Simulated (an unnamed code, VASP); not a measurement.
GaMo: VASP beside the unnamed code

```
Mo Ga
1.0
     0.00000    2.66032    2.66032
     2.66032    0.00000    2.66032
     2.66032    2.66032    0.00000
Mo Ga
1 1
Cartesian
  2.6603 2.6603 2.6603
  0.0000 0.0000 0.0000
```

The cell was built by a generator and needn't be a form met in nature.

Alike in both runs: functional LDA; k mesh 11 × 11 × 11; no spin polarisation.

The unnamed code relaxed the structure, and its values are those at the end. VASP's run is a single point on that final structure, the one shown.

|  | VASP | unnamed code |
| --- | --- | --- |
| version | VASP 6.6.1 | unnamed code |
| potentials or method | VASP PAW LDA potentials, release 64 (Mo_sv, Ga_d) | PAW plane waves |
| plane-wave cutoff (eV) | 520 | 420 |
| occupations | fermi-dirac, width 0.1 eV | fermi-dirac |
| valence electrons in the cell | 27 | 27 |

|  | VASP | unnamed code | unnamed code less VASP |
| --- | --- | --- | --- |
| pressure (GPa) | -20.1 | -20.5 | -0.38 |

The unnamed code warned: «stress_scf_threshold_loose».

Caveats: so large a pressure means that the cell lies far from this level's equilibrium, or that cutoff or potentials fall short (VASP).
